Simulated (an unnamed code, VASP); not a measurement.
Given: the input of a run of VASP 6.6.1 on Ti2O.

The input INCAR:

```
SYSTEM = Ti2O
ALGO = Normal
EDIFF = 1E-7
ENCUT = 520
GGA = PS
ISIF = 2
ISMEAR = -1
LASPH = .TRUE.
LCHARG = .FALSE.
LREAL = .FALSE.
LWAVE = .FALSE.
NBANDS = 22
NELM = 80
PREC = Accurate
SIGMA = 0.05
```

The input KPOINTS:

```
k-points
0
G
  10 10 6
  0 0 0
```

Contents of POSCAR:

```
Ti2O
1.0
    2.8998061210      0.0000000000      0.0000000000
   -1.4499030605      2.5113057669      0.0000000000
    0.0000000000      0.0000000000      4.6813681744
Ti O
2 1
Direct
    0.3333333333      0.6666666667      0.7212600000
    0.6666666667      0.3333333333      0.2787400000
    0.0000000000      0.0000000000      0.0000000000
```

Potentials or basis: VASP PAW PBE potentials, release 64 (Ti_sv, O).

Command:

```sh
$ cat potpaw_PBE.64/Ti_sv/POTCAR potpaw_PBE.64/O/POTCAR > POTCAR
$ mpirun -np 1 vasp_std > vasp.out
```

Question: Set up the same calculation for the unnamed code. Potentials there: unnamed-code PAW.

Answer: As run (the cutoff follows the program's own potentials):

input.yaml

```yaml
crystal:
  lattice:
    - [2.899806121, 0.0, 0.0]
    - [-1.4499030605, 2.5113057669, 0.0]
    - [0.0, 0.0, 4.6813681744]
  atoms:
    - { symbol: Ti, position: [0.3333333333, 0.6666666667, 0.72126] }
    - { symbol: Ti, position: [0.6666666667, 0.3333333333, 0.27874] }
    - { symbol: O, position: [0.0, 0.0, 0.0] }
hamiltonian:
  xc: pbesol
  pseudopotentials: { kind: paw }
kpoints:
  mp_grid: { grid: [10, 10, 6] }
scf:
  occupations: { method: fermi_dirac, width: 0.05 }
output:
  forces: true
  stress: true
  eigenvalues: true
```

Potentials or basis: unnamed-code PAW.

Run with:

```sh
$ dft run input.yaml --threads 1 --pin off --max-ram 3584MiB --backend cpu --events-out ev --progress --plain --runs-dir out
```

Both were run:

|  | VASP | unnamed code | unnamed code less VASP |
| --- | --- | --- | --- |
| gap on the k mesh at the Fermi level (eV) | none | none | - |
| pressure (GPa) | 9.2 | 9.0 | -0.22 |
| largest component of the traceless stress (GPa) | 3.61 | 3.59 | -0.018 |
| rms of the force components (eV/Å) | 0.610 | 0.635 | +0.0244 |

Atom by atom the forces differ by 0.024 eV/Å (rms over components). A gap of «none» marks a metal or a gap that the smearing closes.

Caveats: semilocal functionals often make such compounds metallic where correlation or magnetic order opens a gap, which also shifts bond lengths; the PAW data sets were made with another functional, which shifts forces and pressure a little (VASP); the pressure holds a Pulay correction of +0.4 GPa for the finite cutoff (unnamed code); the PAW data sets come from PBE, with cores solved anew for the run's functional, which leaves a small shift of forces and pressure (unnamed code); forces of over 1 eV/Å show positions far from the minimum, so gaps and moduli don't describe the material at rest (unnamed code).

Run times:

|  | VASP | unnamed code |
| --- | --- | --- |
| wall time | not given | 1.9 s |
| run on | 1 core | 1 thread |
| processor | Intel Xeon 6975P-C (Granite Rapids) | Intel Xeon at 2.3 GHz |
| launch command | `mpirun -np 1 vasp_std > vasp.out` | `dft run input.yaml --threads 1 --pin off --max-ram 3584MiB --backend cpu --events-out ev --progress --plain --runs-dir out` |

Each run was timed once on a host shared with other jobs, which can slow it. A time includes anything else that the run computed. The unnamed code was a development build. These times show the scale of the cost.
